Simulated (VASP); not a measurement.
The input files of a VASP run:

File KPOINTS:
```
Automatic mesh
0
Gamma
7 7 7
0 0 0
```

File POSCAR:
```
MgTe
1
    0.0000000000     3.2100000000     3.2100000000
    3.2100000000     0.0000000000     3.2100000000
    3.2100000000     3.2100000000     0.0000000000
Mg Te
1 1
Direct
  0.0000000000   0.0000000000   0.0000000000
  0.2500000000   0.2500000000   0.2500000000
```

**INCAR**
```
SIGMA = 0.05   ! width (eV)
ISMEAR = 0   ! Gaussian
ALGO = Normal   ! blocked Davidson
EDIFF = 1E-6   ! SCF stop (eV)
LREAL = .FALSE.   ! projection in real space or not
LASPH = .TRUE.   ! aspherical one-centre terms
EDIFFG = -0.01   ! ionic stop
LWAVE = .FALSE.
LMIXTAU = .TRUE.
PREC = Accurate
LMAXMIX = 4
NELM = 100   ! most electronic steps
NSW = 60
ENCUT = 400
METAGGA = R2SCAN
ISIF = 3   ! ions, shape and volume
SYSTEM = MgTe
LCHARG = .FALSE.
IBRION = 2   ! conjugate gradients
```

POTCAR, in this order: Mg Te (PBE.64 set). Program: vasp_std.

**Question.** Translate this r2SCAN calculation to the unnamed code.

**Answer.** One equivalent input (not run):
Unnamed-code input:
```yaml
crystal:
  lattice:
    - [0.0000000, 3.2100000, 3.2100000]
    - [3.2100000, 0.0000000, 3.2100000]
    - [3.2100000, 3.2100000, 0.0000000]
  atoms:
    - { symbol: Mg, position: [0.0000000, 0.0000000, 0.0000000] }
    - { symbol: Te, position: [0.2500000, 0.2500000, 0.2500000] }
kpoints:
  mp_grid: { grid: [7, 7, 7] }
hamiltonian:
  xc: r2scan
  pseudopotentials: { kind: paw }
scf:
  occupations: { method: gaussian, width: 0.05 }
  max_iter: 100
relax:
  max_steps: 60
  f_tol: 0.01
  cell: {}
output: { forces: true, stress: true, eigenvalues: true }
```
Limits of the translation: each code has its own PAW files, so the cut-off isn't converted (ENCUT is set for VASP's; basis.ecutwfc is left out, and the unnamed code then takes the one that its files recommend); the unnamed code stops its SCF on the density residual and VASP on the energy change (EDIFF).

The compound is MgTe in the zinc blende structure, whereas wurtzite is the usual form. This run relaxes it. Symmetry was kept, so distortions that lower it aren't found.
